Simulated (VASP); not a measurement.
Band gaps of Mg$_{3}$Sb$_{2}$ (space group P-3m1) from VASP (PAW), without and with spin-orbit coupling. Semilocal levels are at their own relaxed cell, hybrids and mBJ at PBE's; 0.00 means no gap at that level.  Unless said otherwise, spin-orbit coupling is left out, though it shifts the bands of the heavy elements here.

The cell of the LDA run:

```cif
data_Mg3Sb2
_chemical_formula_sum 'Mg3 Sb2'
_space_group_name_H-M_alt 'P-3m1'
_space_group_IT_number 164
_space_group_name_Hall '-P 3 2"'
_cell_length_a 4.50289
_cell_length_b 4.50289
_cell_length_c 7.10327
_cell_angle_alpha 90.000
_cell_angle_beta 90.000
_cell_angle_gamma 120.000
loop_
_atom_site_label
_atom_site_type_symbol
_atom_site_symmetry_multiplicity
_atom_site_Wyckoff_symbol
_atom_site_fract_x
_atom_site_fract_y
_atom_site_fract_z
_atom_site_occupancy
Mg1 Mg 1 a 0.00000 0.00000 0.00000 1
Mg2 Mg 2 d 0.33333 0.66667 0.36731 1
Sb1 Sb 2 d 0.66667 0.33333 0.22413 1
```

| level | gap without SOC (eV) | gap with SOC (eV) | shift (eV) |
|---|---|---|---|
| LDA | 0.14 | ___ | ___ |

What belongs in the gaps?

- LDA, gap with SOC (eV): 0.00
- LDA, shift (eV): -0.14 (the gap closes, so this is only the change in the gap down to zero; the band edges may move by more)

Only levels that ran to the end are used. Left out are those held back, those with too coarse a band path, GW runs whose mesh misses a band edge, hybrids' fits of cells that aren't cubic and levels without matching references; a question may draw on a part of the rest.

The structure comes from a computed database's Mg3Sb2 entry (P-3m1); how it stands against other phases isn't given here. It was relaxed first. Symmetry was kept, so distortions that lower it aren't found.
